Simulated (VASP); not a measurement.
These are HSE06 screened hybrid, VASP's PBE PAW potentials (set 64) (plane waves; VASP 6.6.1) values and carry that method's errors.

Input for VASP

### POSCAR
```
Ga36N35
1
    4.8683178924    -8.4321738171     0.0000000000
    4.8683178924     8.4321738171     0.0000000000
    0.0000000000     0.0000000000    10.5562839808
Ga N
36 35
Direct
  0.2206383124   0.1099691843   0.2493297416
  0.1112256600   0.2220959752   0.9995126577
  0.2218849460   0.1112792229   0.7496756835
  0.1096173508   0.2213183057   0.5011749369
  0.2207785384   0.4431246231   0.2494107378
  0.1113131357   0.5556586974   0.9994848504
  0.2216496011   0.4437910323   0.7502314416
  0.1117654971   0.5569675911   0.5016176604
  0.2222762556   0.7773899815   0.2492792367
  0.1112460199   0.8887841238   0.9995001258
  0.2222451739   0.7778558791   0.7506738914
  0.1118076396   0.8880185797   0.5014010356
  0.5564140405   0.1099409982   0.2492548675
  0.4443459321   0.2218177594   0.9995744692
  0.5559758353   0.1111156172   0.7497083574
  0.4441626438   0.2213147575   0.4998397832
  0.5555170057   0.4437261762   0.2425604695
  0.4444834466   0.5553461347   0.9998756732
  0.5554664971   0.4441284889   0.7517008935
  0.4430258164   0.5564635114   0.5009297452
  0.5564847507   0.7786815567   0.2493541943
  0.4443758753   0.8886883510   0.9995084193
  0.5560716860   0.7780641811   0.7501875860
  0.4426466480   0.8880309498   0.5014320559
  0.8888021797   0.1104427765   0.2490191446
  0.7777097760   0.2220390223   0.9995670379
  0.8887506169   0.1108304696   0.7506619326
  0.7783695978   0.2212395100   0.5010949007
  0.8896641662   0.4430893333   0.2493475932
  0.7779078916   0.5553235886   0.9997180565
  0.8886212504   0.4435724736   0.7500131507
  0.7795444321   0.5561525199   0.5004665041
  0.8895661837   0.7785321152   0.2493091073
  0.7777654740   0.8885554129   0.9995019615
  0.8888489534   0.7778812070   0.7500485770
  0.7782580631   0.8898112149   0.5012675598
  0.2228443417   0.1119973492   0.4382238472
  0.1111418131   0.2218069602   0.1879541150
  0.2231892616   0.1114529244   0.9380490493
  0.1108480519   0.2221294600   0.6885588378
  0.2226627418   0.4438966235   0.4383454468
  0.1111609062   0.5550442113   0.1880978435
  0.2232089018   0.4448935581   0.9384557815
  0.1110440812   0.5555159220   0.6888320168
  0.2220584048   0.7775977119   0.4377817838
  0.1111043124   0.8885318275   0.1880232732
  0.2222433557   0.7776913150   0.9385258201
  0.1110661397   0.8888655015   0.6886251597
  0.5558879687   0.1118895420   0.4381564235
  0.4444464342   0.2217726419   0.1901894750
  0.5550735407   0.1113258024   0.9380885934
  0.4449735644   0.2231651874   0.6867434959
  0.4446011625   0.5548675441   0.1904826580
  0.5555986626   0.4441698678   0.9396832477
  0.4448406897   0.5548969074   0.6874677079
  0.5557664370   0.7769455177   0.4383217945
  0.4446569999   0.8884667216   0.1880469557
  0.5550143025   0.7765585326   0.9384455810
  0.4444525745   0.8887567304   0.6886586350
  0.8887804385   0.1106548067   0.4376606804
  0.7778055688   0.2217763094   0.1879143786
  0.8888461673   0.1108694461   0.9385128707
  0.7777914033   0.2219239489   0.6884566097
  0.8879478128   0.4436819492   0.4382257347
  0.7775449610   0.5548096243   0.1903253779
  0.8885898594   0.4447490955   0.9383060514
  0.7766844527   0.5547387102   0.6871463317
  0.8877323549   0.7767718677   0.4382523478
  0.7778098133   0.8882192056   0.1879594964
  0.8885172260   0.7765548272   0.9383187382
  0.7778244003   0.8887255272   0.6886838008
```

### INCAR
```
LREAL  =  Auto   ! projection in real space or not
PREC  =  Normal
LMAXMIX  =  4
LCHARG  =  F
ISIF  =  0
NELMIN  =  4
LHFCALC  =  T
ISYM  =  0
NELECT  =  284.0
HFSCREEN  =  0.2
SYSTEM  =  Ga36N35
LWAVE  =  F
ALGO  =  Normal   ! blocked Davidson
LASPH  =  T
PRECFOCK  =  Fast
SIGMA  =  0.05
NELM  =  50   ! most electronic steps
ENCUT  =  400   ! plane-wave cut-off (eV)
GGA  =  PE   ! PBE
AEXX  =  0.25
EDIFF  =  1E-5   ! SCF stop (eV)
ISMEAR  =  0   ! Gaussian
```

### KPOINTS
```
Automatic
0
gamma
1 1 1
```

POTCAR, in this order: Ga N (PBE.64 set). Program: vasp_gam. Read from the step before: WAVECAR.

Output of the run:

### OSZICAR
```
       N       E                     dE             d eps       ncg     rms          rms(c)
DAV:   1    -0.509656942477E+03   -0.50966E+03   -0.22294E+01   356   0.125E+01    0.941E+00
DAV:   2    -0.509810646419E+03   -0.15370E+00   -0.72241E-01   424   0.145E+00    0.644E+00
DAV:   3    -0.509760140808E+03    0.50506E-01   -0.21185E-02   400   0.370E-01    0.375E+00
DAV:   4    -0.509739673255E+03    0.20468E-01   -0.16785E-02   392   0.245E-01    0.211E+00
DAV:   5    -0.509733665891E+03    0.60074E-02   -0.43106E-03   432   0.127E-01    0.117E+00
DAV:   6    -0.509731441905E+03    0.22240E-02   -0.87324E-04   416   0.702E-02    0.652E-01
DAV:   7    -0.509730688764E+03    0.75314E-03   -0.36591E-04   416   0.475E-02    0.360E-01
DAV:   8    -0.509730446840E+03    0.24192E-03   -0.10782E-04   406   0.255E-02    0.200E-01
DAV:   9    -0.509730370018E+03    0.76822E-04   -0.35797E-05   312   0.142E-02    0.110E-01
DAV:  10    -0.509730348626E+03    0.21392E-04   -0.15491E-05   208   0.947E-03    0.599E-02
DAV:  11    -0.509730344351E+03    0.42744E-05   -0.64512E-06   240   0.499E-03
   1 F= -.50973034E+03 E0= -.50973034E+03  d E =-.709603E-18
```

File OUTCAR:
```
------------------------ aborting loop because EDIFF is reached ----------------------------------------
  volume of cell :      866.68
      direct lattice vectors                 reciprocal lattice vectors
     4.868317892 -8.432173817  0.000000000     0.102704879 -0.059296690  0.000000000
     4.868317892  8.432173817  0.000000000     0.102704879  0.059296690  0.000000000
     0.000000000  0.000000000 10.556283981     0.000000000  0.000000000  0.094730305
  FREE ENERGIE OF THE ION-ELECTRON SYSTEM (eV)
  ---------------------------------------------------
  free  energy   TOTEN  =      -509.7303443515 eV

  energy  without entropy=     -509.7303443515  energy(sigma->0) =     -509.73034435

  exchange ACFDT corr.  =         0.00000000  see jH, gK, PRB 81, 115126
```
(Selected blocks of OUTCAR.)

**OUTCAR**
```
 val. band max:        4.5957161012   @ k =   0.0000   0.0000   0.0000

 cond. band min:       5.5271777283   @ k =   0.0000   0.0000   0.0000


 Fermi energy:         4.9048337318

 k-point     1 :       0.0000    0.0000    0.0000
  band No.  band energies     occupation
      1     -15.2651      2.00000
      2     -14.3866      2.00000
      3     -14.3433      2.00000
      4     -13.9964      2.00000
      5     -13.9919      2.00000
      6     -13.9416      2.00000
      7     -13.9397      2.00000
      8     -13.8929      2.00000
      9     -13.8121      2.00000
     10     -13.3010      2.00000
     11     -13.2941      2.00000
     12     -13.2893      2.00000
     13     -13.2775      2.00000
     14     -13.2737      2.00000
     15     -13.2622      2.00000
     16     -13.2585      2.00000
     17     -13.1970      2.00000
     18     -13.1949      2.00000
     19     -13.1891      2.00000
     20     -13.1826      2.00000
     21     -13.0561      2.00000
     22     -12.8644      2.00000
     23     -12.6348      2.00000
     24     -12.5109      2.00000
     25     -12.5072      2.00000
     26     -12.4566      2.00000
     27     -12.4537      2.00000
     28     -12.4259      2.00000
     29     -12.3957      2.00000
     30     -12.3954      2.00000
     31     -12.3651      2.00000
     32     -12.3614      2.00000
     33     -12.3283      2.00000
     34     -12.3273      2.00000
     35     -12.2844      2.00000
     36      -5.4711      2.00000
     37      -5.0921      2.00000
     38      -4.6288      2.00000
     39      -4.5890      2.00000
     40      -4.5846      2.00000
     41      -4.5837      2.00000
     42      -4.3860      2.00000
     43      -4.3846      2.00000
     44      -4.3666      2.00000
     45      -4.3487      2.00000
     46      -4.3469      2.00000
     47      -4.2829      2.00000
     48      -4.0673      2.00000
     49      -4.0660      2.00000
     50      -4.0641      2.00000
     51      -4.0638      2.00000
...
```

The cell is charged, with a uniform compensating background. The supercell is sampled at Γ alone, which is coarse: total energies, pressure and levels can be off, energies of defects by several tenths of an eV.

The cell is a supercell with a defect, built from GaN (wurtzite): vac_N, charge -1. The cell's shape comes from a PBE relaxation. The run is not spin-polarised, so no state with unpaired spins was tried.
